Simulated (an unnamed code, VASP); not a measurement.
# Cross-check of Ti9Al44O84 (glassy 29TiO2-71Al2O3 (mol %)) between VASP and the unnamed code, part 2 of 2

Wanted: the spread between two codes on one cell, functional and k mesh. Of the first pair: The structure shown is the start of the unnamed-code relaxation below; VASP solves that cell, so the two are compared at the walk's first step.

VASP 6.6.1 and the unnamed code.

So far. Step 3 (VASP: single point, PBE, start cell, pair 1): The run ends at a pressure of 0.08 GPa, with forces up to 0.55 eV/Å.

## 6. VASP: single point, PBE, relaxed atoms in a fixed cell, pair 2

Level of this step: PBE, no spin polarisation; plane waves and PAW (Ti_sv, Al, O) (VASP).

The same cell, functional and mesh now go to VASP, with its own data sets.

INCAR

```
SYSTEM = Ti9Al44O84
PREC = Accurate
ENCUT = 600
EDIFF = 1E-06
NELM = 120
ISMEAR = 0
SIGMA = 0.01
LREAL = Auto
ALGO = Normal
GGA = PE
NBANDS = 467
LASPH = .TRUE.
LORBIT = 11
LWAVE = .FALSE.
LCHARG = .FALSE.
ISIF = 2
GGA_COMPAT = .FALSE.
EFERMI = MIDGAP
```

POSCAR

```
Ti9Al44O84
1.0
   11.7989500000      0.1593500000      0.0571800000
    0.1574200000     11.6063700000      0.2042200000
    0.0592200000      0.2047900000     11.5006700000
Ti Al O
9 44 84
Direct
    0.3669200000      0.7348400000      0.8331100000
    0.0732300000      0.9151900000      0.3774400000
    0.3930800000      0.2088400000      0.3996300000
    0.7958700000      0.5788200000      0.2063100000
    0.0279700000      0.5060600000      0.6402000000
    0.9994500000      0.8194700000      0.8796000000
    0.5938000000      0.2462300000      0.9788200000
    0.4229700000      0.7992600000      0.3797600000
    0.3734500000      0.3754800000      0.6642600000
    0.3444700000      0.9685700000      0.9732100000
    0.8470000000      0.2929800000      0.2947300000
    0.0053700000      0.4658500000      0.1304900000
    0.8645500000      0.2827000000      0.0567000000
    0.6871700000      0.8330800000      0.2820400000
    0.3894900000      0.9900000000      0.1948100000
    0.1133900000      0.2943600000      0.7609100000
    0.0566700000      0.7232200000      0.1592300000
    0.1568400000      0.3357600000      0.0294200000
    0.8349600000      0.7172200000      0.6874900000
    0.5912600000      0.8951400000      0.7359600000
    0.3630600000      0.2620400000      0.1465000000
    0.2516800000      0.5236300000      0.1983300000
    0.8356500000      0.9200300000      0.5107800000
    0.7696600000      0.0676200000      0.6735100000
    0.1291200000      0.7873700000      0.6531300000
    0.6990400000      0.1070700000      0.1634300000
    0.3462100000      0.2242100000      0.8650800000
    0.3939100000      0.4604200000      0.9518700000
    0.9557000000      0.1385200000      0.4374700000
    0.5354400000      0.6245500000      0.2083900000
[... 101 atom lines left out ...]
    0.0068100000      0.3280200000      0.0573700000
    0.6929700000      0.3428300000      0.3310000000
    0.7268800000      0.8249600000      0.4314400000
    0.7257600000      0.3393700000      0.0155000000
    0.7745200000      0.5529400000      0.3614900000
    0.8982200000      0.7995100000      0.5823200000
```

KPOINTS

```
Automatic mesh
0
Gamma
1 1 1
0 0 0
```

The projector-augmented-wave data sets are Ti_sv, Al and O (PBE family, release 64).

Run with:

```console
$ export OMP_NUM_THREADS=3
$ mpirun -np 1 vasp_gam
```

What it wrote:

```text
[... set-up lines as in an earlier step ...]
 entering main loop
       N       E                     dE             d eps       ncg     rms          rms(c)
DAV:   1     0.959588055337E+04    0.95959E+04   -0.45753E+05   934   0.187E+03
DAV:   2     0.202597874419E+03   -0.93933E+04   -0.88504E+04  1086   0.477E+02
DAV:   3    -0.114873759836E+04   -0.13513E+04   -0.13284E+04  1065   0.191E+02
DAV:   4    -0.123559158633E+04   -0.86854E+02   -0.86449E+02  1324   0.494E+01
[...]
DAV:  18    -0.104374042876E+04   -0.41569E-05   -0.47855E-05  1212   0.164E-02    0.152E-02
DAV:  19    -0.104374042978E+04   -0.10195E-05   -0.20599E-05  1148   0.111E-02    0.822E-03
DAV:  20    -0.104374042975E+04    0.34401E-07   -0.52551E-06  1036   0.631E-03
   1 F= -.10437404E+04 E0= -.10437404E+04  d E =0.000000E+00
```

From OUTCAR (step 6):

```text
  Total       -2.5617101     -1.8014098     -2.6167437    -10.1507581      0.6195882      0.5237153
  in kB       -2.6073728     -1.8335201     -2.6633874    -10.3316962      0.6306324      0.5330506
  external PRESSURE =      -2.3680935 kB  Pullay stress =       0.0000000 kB

 POSITION                                       TOTAL-FORCE (eV/Angst)
[...]
5.73224     11.11787      4.76995         0.029298      0.066048      0.000110
      5.05141      2.72967      0.10471        -0.046897      0.001721      0.001139
      9.78820      2.35725      2.16277        -0.016998      0.008358     -0.006780
      6.35477      5.26273      8.16025         0.016413     -0.004338      0.001971
      0.43217      9.34454      0.50338         0.013569     -0.021983      0.107372
      1.60736      0.46613      3.37587         0.029594      0.055114     -0.054045
      1.19115      5.50362      5.68736         0.012545     -0.018144     -0.034620
      5.99722     11.59080      7.68137         0.002877      0.000830      0.003221
      9.33011      6.74706      0.36514         0.008260      0.000856      0.001998
     11.61913      4.36772      8.19894        -0.006239     -0.022875      0.025732
      1.52781      5.17251      2.74970         0.003436     -0.004566      0.007431
      0.56764      1.00636      0.55176         0.000264      0.006122      0.006949
      3.53939      9.13483      8.21964        -0.039833      0.008590     -0.076670
      5.62771      7.81416      8.57263         0.027175     -0.019656     -0.032418
[...]
-----------------------------------------------------------------------------------
    total drift:                                0.010790     -0.006474     -0.001237

  FREE ENERGIE OF THE ION-ELECTRON SYSTEM (eV)
  ---------------------------------------------------
  free  energy   TOTEN  =     -1043.7404297490 eV

  energy  without entropy=    -1043.7404297490  energy(sigma->0) =    -1043.74042975

[... 1 part as in an earlier step ...]

[... 2 further parts left out ...]
[key lines of the parts left out:]
E-fermi :   4.7750
```

The run ends at a pressure of -0.24 GPa, with forces up to 0.15 eV/Å.

## 7. Comparison

What differs besides the data sets and the points named for the pairs above, as far as they apply: the cutoff is 420 eV in the unnamed code and 600 eV in VASP (PREC = Accurate, projectors in real space). Total energies have different zeros and are not compared.

Both answers:

| quantity | unnamed code | VASP | difference |
| --- | --- | --- | --- |
| pressure (GPa) | -0.06 | -0.24 | +0.18 |
| gap on the k mesh (eV) | 2.116 | 2.090 | +0.027 |

Forces on 7 of the 137 atoms, those with the largest forces and the largest differences (eV/Å; atoms numbered as in POSCAR):

| atom | unnamed code x, y, z | VASP x, y, z |
| --- | --- | --- |
| Ti3 | -0.006, -0.001, -0.010 | 0.029, 0.048, -0.104 |
| Ti4 | 0.029, -0.004, -0.013 | 0.058, -0.060, -0.095 |
| Ti7 | -0.006, -0.008, 0.011 | -0.016, -0.028, 0.121 |
| O69 | -0.005, -0.009, -0.015 | -0.006, -0.009, -0.152 |
| O77 | -0.007, -0.002, -0.006 | 0.014, -0.022, 0.107 |
| O89 | 0.005, -0.013, 0.000 | -0.018, -0.086, 0.097 |
| O124 | 0.000, -0.011, 0.003 | -0.101, 0.048, 0.031 |

The forces differ by 24 meV/Å r.m.s., which is 93.1 % of the r.m.s. force of 0.026 eV/Å (both taken over all components). A gap on the mesh is an upper bound, since the band edges may lie between its points.

## 8. Results

| Quantity | Value |
| --- | --- |
| r.m.s. force difference (single point, PBE, start cell, pair 1) | 25 meV/Å |
| r.m.s. force difference (single point, PBE, relaxed atoms in a fixed cell, pair 2) | 24 meV/Å |

The r.m.s. force difference is 25 meV/Å (single point, PBE, start cell, pair 1), beyond the 12 meV/Å picked in this series as the mark of a large difference. What causes the difference of the single point, PBE, start cell, pair 1 pair stays open here. What causes the difference of the single point, PBE, relaxed atoms in a fixed cell, pair 2 pair stays open here. How closely two codes agree says nothing of how well the functional describes the real material.

[Lines on the potential files, build, host, timing and source positions are cut from VASP's logs without a mark.]

[Logs are printed without paths, hosts, clocks, repeated set-up lines and the standing remarks that a program may print on its own settings, such as how far it seeks lower states.]

[Hosts, paths, dates, database ids (printed as entryN), source tags and the programs' standing remarks are cut or masked in the printed files.]

[VASP runs that did not converge can be left out without a line of their own.]
